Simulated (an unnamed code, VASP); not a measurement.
# Zn3Cl in VASP and in the unnamed code

File INCAR:

```
  ALGO = Normal
  EDIFF = 1E-6
  EDIFFG = -0.04
  ENCUT = 600
  GGA = PE
  IBRION = 2
  ISIF = 3
  ISMEAR = 0
  LASPH = T
  LCHARG = F
  LREAL = F
  LWAVE = F
  NELM = 100
  NSW = 90
  PREC = Accurate
  SIGMA = 0.1
```

Contents of KPOINTS:

```
k-points
0
Gamma
  4 4 4
```

The input POSCAR:

```
Zn3Cl
1.0
    4.1000154300      0.0000000000      0.0000000000
    0.0000000000      4.1000154300      0.0000000000
    0.0000000000      0.0000000000      4.1000154300
Zn Cl
3 1
Direct
    0.0000000000      0.5000000000      0.5000000000
    0.5000000000      0.0000000000      0.5000000000
    0.5000000000      0.5000000000      0.0000000000
    0.0000000000      0.0000000000      0.0000000000
```

Input for the unnamed code:

```yaml
crystal:
  lattice:
    - [4.10001543, 0.0, 0.0]
    - [0.0, 4.10001543, 0.0]
    - [0.0, 0.0, 4.10001543]
  atoms:
    - { symbol: Zn, position: [0.0, 0.5, 0.5] }
    - { symbol: Zn, position: [0.5, 0.0, 0.5] }
    - { symbol: Zn, position: [0.5, 0.5, 0.0] }
    - { symbol: Cl, position: [0.0, 0.0, 0.0] }
basis:
  ecutwfc: 420
kpoints:
  mp_grid: { grid: [4, 4, 4] }
hamiltonian:
  xc: pbe
scf:
  occupations: { method: gaussian, width: 0.1 }
  lower_state_search: "off"
output:
  forces: true
  stress: true
  eigenvalues: true
relax:
  adjacent_minimum: "off"
  f_tol: 0.04
  max_steps: 70
  cell: { stress_tol: 0.4 }
```

Change from the starting cell: species swapped into the TiPd3 type (Pm-3m, No. 221).

Alike in both runs: task relaxation of cell and atoms; functional PBE; k mesh 4 × 4 × 4; occupations gaussian, width 0.1 eV; no spin polarisation.

|  | VASP | unnamed code |
| --- | --- | --- |
| version | VASP 6.6.1 | unnamed code |
| potentials or method | VASP PAW PBE potentials, release 64 (Zn, Cl) | scalar-relativistic, plane waves, PAW |
| plane-wave cutoff (eV) | 600 | 420 |
| valence electrons in the cell | 43 | 43 |

|  | VASP | unnamed code | unnamed code less VASP |
| --- | --- | --- | --- |
| gap on the k mesh at the Fermi level, each at its own relaxed structure (eV) | none | none | - |
| relaxed volume (Å³/atom) | 19.99 | 19.88 | -0.107 |
| relaxed cell length with the largest relative difference (Å) | 4.308 | 4.301 | -0.0077 |
| energy change over the relaxation (meV/atom) | -51 | -50 | +1.3 |

A gap of «none» marks a metal or a gap that the smearing closes.

Caveats: the k mesh is coarse (spacing up to 0.38 Å⁻¹), so the values aren't converged; the volume moved by over 15 % (VASP); an odd number of electrons without spin polarisation forces a metal; a magnetic or distorted state may lie lower.

How long it took:

|  | VASP | unnamed code |
| --- | --- | --- |
| wall time | not given | 6.5 s |
| run on | 1 core | 1 thread |
| processor | Intel Xeon Platinum 8259CL (Skylake/Cascade Lake) | Intel Xeon Platinum 8259CL (Skylake/Cascade Lake) |
| launch command | `mpirun -np 1 vasp_std > vasp.out` | `dft run input.yaml --threads 1 --pin off --max-ram 2048MiB --backend cpu --events-out ev --progress --plain --runs-dir out` |

Each run was timed once on a shared host, so it is rough. The unnamed code's time covers its whole relaxation, of 4 steps. The unnamed code was a development build.
